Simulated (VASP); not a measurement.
OSZICAR of a VASP run on KF (rock salt):

**OSZICAR**
```
       N       E                     dE             d eps       ncg     rms          rms(c)
DAV:   1     0.118300527774E+03    0.11830E+03   -0.84541E+03  2280   0.129E+03
DAV:   2    -0.476534350581E+01   -0.12307E+03   -0.11335E+03  2988   0.332E+02
DAV:   3    -0.944778768615E+01   -0.46824E+01   -0.46619E+01  2900   0.617E+01
DAV:   4    -0.956936542860E+01   -0.12158E+00   -0.12149E+00  3548   0.859E+00
DAV:   5    -0.957052998488E+01   -0.11646E-02   -0.11645E-02  2908   0.928E-01    0.629E+00
DAV:   6    -0.832577026126E+01    0.12448E+01   -0.43854E+00  2524   0.181E+01    0.369E+00
DAV:   7    -0.829910530847E+01    0.26665E-01   -0.12313E-01  3144   0.311E+00    0.222E+00
DAV:   8    -0.829532883457E+01    0.37765E-02   -0.56058E-02  2476   0.278E+00    0.206E-01
DAV:   9    -0.829702823945E+01   -0.16994E-02   -0.63678E-03  3176   0.659E-01    0.121E-01
DAV:  10    -0.829758423845E+01   -0.55600E-03   -0.88472E-04  2568   0.296E-01    0.596E-02
DAV:  11    -0.829771799338E+01   -0.13375E-03   -0.34977E-04  2524   0.152E-01    0.199E-02
DAV:  12    -0.829770980541E+01    0.81880E-05   -0.60282E-05  2892   0.655E-02    0.690E-03
DAV:  13    -0.829770941456E+01    0.39085E-06   -0.47493E-06  2572   0.219E-02
   1 F= -.82977094E+01 E0= -.82977094E+01  d E =-.670267E-22
```

Which electronic solver shows in the log?

It is blocked Davidson (ALGO = Normal, or the opening steps of other solvers). The INCAR had ALGO = Normal.

Can the final energy be trusted as converged?

The run converged. It stopped with EDIFF = 1E-6, NELM = 100 (PBE GGA, plane waves, VASP's PBE PAW potentials (set 64)).

The compound is KF in the rock salt structure. The cell was not relaxed at this level, atoms are displaced from their ideal sites.
